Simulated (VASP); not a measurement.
```yaml
crystal:
  lattice:
    - [3.89640, 0.00000, 0.00000]
    - [0.00000, 3.89640, 0.00000]
    - [0.00000, 0.00000, 3.89640]
  atoms:
    - { symbol: Sr, position: [0.00000, 0.00000, 0.00000] }
    - { symbol: Ti, position: [0.50000, 0.50000, 0.50000] }
    - { symbol: O, position: [0.50000, 0.00000, 0.50000] }
    - { symbol: O, position: [0.00000, 0.50000, 0.50000] }
    - { symbol: O, position: [0.50000, 0.50000, 0.00000] }
```

Level of theory: PBEsol GGA, VASP's PBE PAW potentials (set 64) (plane waves; VASP 6.6.1). Settings: 600 eV cut-off, 8×8×8 Γ-centred mesh, Gaussian smearing of 0.050 eV, potentials Sr_sv Ti_sv O.

Each row applies one change to this cell, which was relaxed at other settings and keeps the small stress of the first row; at a fixed cut-off the stress holds a Pulay part, so it need not integrate to ΔE exactly. Stress is in GPa, positive when the cell is compressed; gaps are those on the k-mesh, and 0.00 means metallic.

```tsv
change	ΔE (meV/atom)	σxx	σyy	σzz	largest shear component, with its sign (GPa)	largest force (eV/Å)	gap (eV)
none	0.0	-0.24	-0.24	-0.24	0.00	0.000	1.81
atom 5 (O) moved by 0.020 Å along z	0.5	-0.22	-0.22	-0.16	0.00	0.234	1.81
atom 5 (O) moved by -0.020 Å along z	0.5	-0.22	-0.22	-0.16	0.00	0.234	1.81
atom 5 (O) moved by 0.040 Å along z	1.9	-0.16	-0.16	0.08	0.00	0.474	1.82
atom 5 (O) moved by -0.040 Å along z	1.9	-0.16	-0.16	0.08	0.00	0.474	1.82
```

Failed runs are left out, and for metals the shear rows, which the mesh's noise covers.

The compound is SrTiO3 in the cubic perovskite structure, the ideal cubic form; the compound is cubic at room temperature and distorts at low temperature.
